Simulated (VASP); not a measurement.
Runs of VASP 6.6.1 on Be3Pd. It takes space group P6/mmm (No. 191, hexagonal). The conventional cell has a = 3.965 Å, b = 3.965 Å, c = 4.324 Å, α = 90.00°, β = 90.00°, γ = 120.00°. Be (site symmetry 6/mmm) is surrounded by 2 Pd at 2.16 Å. Be (site symmetry -6m2) is surrounded by 3 Pd at 2.29 Å and 3 Be at 2.29 Å. Pd (site symmetry 6/mmm) is surrounded by 8 Be at 2.16 to 2.29 Å. The cell was built by a generator and needn't be a form met in nature.

```tsv
task	level	potentials or basis	cell	cutoff (eV)	smearing	atoms held fixed (from 0)	gap on the mesh (eV)	pressure (GPa)	relaxed volume (Å³/atom)
relaxation of the atoms	revPBE+dDsC	VASP PAW PBE potentials, release 64 (Be, Pd)	atoms relaxed	500	gaussian 0.05 eV	[0]	none	-3.9	-
relaxation of cell and atoms	PBE	VASP PAW PBE potentials, release 64 (Be, Pd)	relaxed	600	methfessel-paxton 0.2 eV	-	none	0.0	(a)
relaxation of cell and atoms	LDA	VASP PAW LDA potentials, release 64 (Be, Pd)	relaxed	600	methfessel-paxton 0.2 eV	-	none	-0.1	14.02
single point	PBE	VASP PAW PBE potentials, release 64 (Be, Pd)	as given	520	fermi-dirac 0.05 eV	-	none	-0.1	-
```

Alike in all rows: no spin polarisation; k mesh 8 × 8 × 6.

Q: Fill in the values left out.

A: (a) 14.70.

Caveats: the PAW data sets were made with another functional, which shifts forces and pressure a little (some runs); pairwise dispersion overbinds metals, which lowers pressure and volume (some runs).

A k mesh can miss the band edges, and the runs leave out spin-orbit coupling on Pd.

A gap of «none» marks a metal or a gap under the smearing width.

Run times: 4 timed runs behind this (inputs of 4 atoms) needed 32 to 79 s of wall time each, on one MPI rank of Intel Xeon 6975P-C (Granite Rapids). For example: PBE single point, 32 s; PBE cell relaxation, 40 s; LDA cell relaxation, 79 s. Launch command: `mpirun -np 1 vasp_std > vasp.out`. This isn't a like-for-like benchmark. The hosts were shared, so the times are rough.
